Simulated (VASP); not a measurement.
These are PBEsol GGA, VASP's PBE PAW potentials (set 64) (plane waves; VASP) values and carry that method's errors.

Input for VASP

**INCAR**
```
SYSTEM  =  BeCl2
PREC  =  Accurate; ENCUT  =  400; LREAL  =  F
LASPH  =  T
EDIFF  =  1E-8; NELM  =  100; ALGO  =  Normal
ISMEAR  =  0; SIGMA  =  0.01
GGA  =  PS
IBRION  =  8; NSW  =  1
LWAVE  =  F; LCHARG  =  F
LEPSILON  =  T
```

**POSCAR**
```
BeCl2
1
   -2.8240434554     5.2421835516     2.5952094808
    2.8240434554    -5.2421835516     2.5952094808
    2.8240434554     5.2421835516    -2.5952094808
Be Cl
2 4
Direct
  0.2500000000   0.2500000000   0.0000000000
  0.7500000000   0.7500000000   0.0000000000
  0.6043793576   0.3052064121   0.9095857697
  0.3956206424   0.6947935879   0.0904142303
  0.8956206424   0.8052064121   0.7008270545
  0.1043793576   0.1947935879   0.2991729455
```

KPOINTS:
```
Automatic
0
gamma
 6 6 6
0 0 0
```

POTCAR, in this order: Be Cl (PBE.64 set). Program: vasp_std.

What VASP printed:

### OUTCAR
```


 HEAD OF MICROSCOPIC STATIC DIELECTRIC TENSOR (INDEPENDENT PARTICLE, excluding Hartree and local field effects)
 ------------------------------------------------------
           2.717110     0.000000     0.000000
           0.000000     2.719117     0.000000
           0.000000     0.000000     2.920070
 ------------------------------------------------------

 MACROSCOPIC STATIC DIELECTRIC TENSOR (including local field effects in DFT)
 ------------------------------------------------------
           2.262640     0.000000     0.000000
           0.000000     2.265658     0.000000
           0.000000     0.000000     2.614861
 ------------------------------------------------------

 PIEZOELECTRIC TENSOR (including local field effects)  for field in x, y, z        (e  Angst)
          XX          YY          ZZ          XY          YZ          ZX
  --------------------------------------------------------------------------------
  x     0.00000     0.00000     0.00000     0.00000     0.00000     0.00000
  y     0.00000     0.00000     0.00000     0.00000     0.00000     0.00000
  z     0.00000     0.00000     0.00000     0.00000     0.00000     0.00000

 PIEZOELECTRIC TENSOR (including local field effects)  for field in x, y, z        (C/m^2)
          XX          YY          ZZ          XY          YZ          ZX
  --------------------------------------------------------------------------------
  x     0.00000     0.00000     0.00000     0.00000     0.00000     0.00000
  y     0.00000     0.00000     0.00000     0.00000     0.00000     0.00000
  z     0.00000     0.00000     0.00000     0.00000     0.00000     0.00000

 BORN EFFECTIVE CHARGES (including local field effects) (in |e|, cummulative output)
 ---------------------------------------------------------------------------------
 ion    1
    1     1.18389     0.00000     0.00000
    2     0.00000     1.16249     0.00000
    3     0.00000     0.00000     2.23533
 ion    2
    1     1.18389     0.00000     0.00000
    2     0.00000     1.16249     0.00000
    3     0.00000     0.00000     2.23533
 ion    3
    1    -0.59194     0.33166     0.00000
    2     0.33809    -0.58125     0.00000
    3     0.00000     0.00000    -1.11766
 ion    4
    1    -0.59194     0.33166    -0.00000
    2     0.33809    -0.58125     0.00000
    3     0.00000     0.00000    -1.11766
 ion    5
    1    -0.59194    -0.33166    -0.00000
    2    -0.33809    -0.58125    -0.00000
    3     0.00000     0.00000    -1.11766
 ion    6
    1    -0.59194    -0.33166     0.00000
    2    -0.33809    -0.58125    -0.00000
    3     0.00000     0.00000    -1.11766

   1 f  =   20.846902 THz   130.984947 2PiTHz  695.377793 cm-1    86.215819 meV

   2 f  =   18.118699 THz   113.843144 2PiTHz  604.374747 cm-1    74.932885 meV

   3 f  =   18.011366 THz   113.168750 2PiTHz  600.794497 cm-1    74.488990 meV

   4 f  =   14.944497 THz    93.899045 2PiTHz  498.494768 cm-1    61.805446 meV

   5 f  =   13.069770 THz    82.119784 2PiTHz  435.960586 cm-1    54.052199 meV

   6 f  =   13.025029 THz    81.838674 2PiTHz  434.468218 cm-1    53.867169 meV

   7 f  =    9.837897 THz    61.813328 2PiTHz  328.156912 cm-1    40.686253 meV

   8 f  =    8.276164 THz    52.000675 2PiTHz  276.063132 cm-1    34.227451 meV

   9 f  =    8.223147 THz    51.667557 2PiTHz  274.294659 cm-1    34.008188 meV

  10 f  =    5.017173 THz    31.523825 2PiTHz  167.354865 cm-1    20.749349 meV

  11 f  =    4.980346 THz    31.292434 2PiTHz  166.126446 cm-1    20.597045 meV

  12 f  =    4.712948 THz    29.612326 2PiTHz  157.207026 cm-1    19.491178 meV

  13 f  =    4.696494 THz    29.508943 2PiTHz  156.658179 cm-1    19.423130 meV

  14 f  =    3.833129 THz    24.084263 2PiTHz  127.859437 cm-1    15.852543 meV

  15 f  =    0.891805 THz     5.603376 2PiTHz   29.747410 cm-1     3.688207 meV

  16 f/i=    0.000955 THz     0.006003 2PiTHz    0.031869 cm-1     0.003951 meV

  17 f/i=    0.002124 THz     0.013343 2PiTHz    0.070835 cm-1     0.008782 meV

  18 f/i=    0.003308 THz     0.020782 2PiTHz    0.110328 cm-1     0.013679 meV

 MACROSCOPIC STATIC DIELECTRIC TENSOR IONIC CONTRIBUTION
 ------------------------------------------------------
           0.328820     0.000000    -0.000000
           0.000000     0.311155     0.000000
          -0.000000     0.000000     1.610410
 ------------------------------------------------------

 ELASTIC MODULI CONTR FROM IONIC RELAXATION (kBar)
 Direction    XX          YY          ZZ          XY          YZ          ZX
 --------------------------------------------------------------------------------
 XX        -395.9556   -302.6078   -294.7293     -0.0000     -0.0000     -0.0000
 YY        -302.6078   -385.5908   -290.6785     -0.0000     -0.0000      0.0000
 ZZ        -294.7293   -290.6785   -247.1247     -0.0000     -0.0000     -0.0000
 XY          -0.0000     -0.0000     -0.0000   -327.6740      0.0000     -0.0000
 YZ          -0.0000     -0.0000     -0.0000      0.0000   -307.3552      0.0000
 ZX          -0.0000      0.0000     -0.0000     -0.0000      0.0000   -312.8493
 --------------------------------------------------------------------------------
...
```
(Selected blocks of OUTCAR.)

Without a dispersion term in the relaxation, distances and binding between the weakly bound layers, chains or molecules are unreliable, and so is what depends on them.

The structure comes from a computed database's BeCl2 entry (Ibam), a phase known from measurement. It was relaxed first, which changed the volume by +10 %.
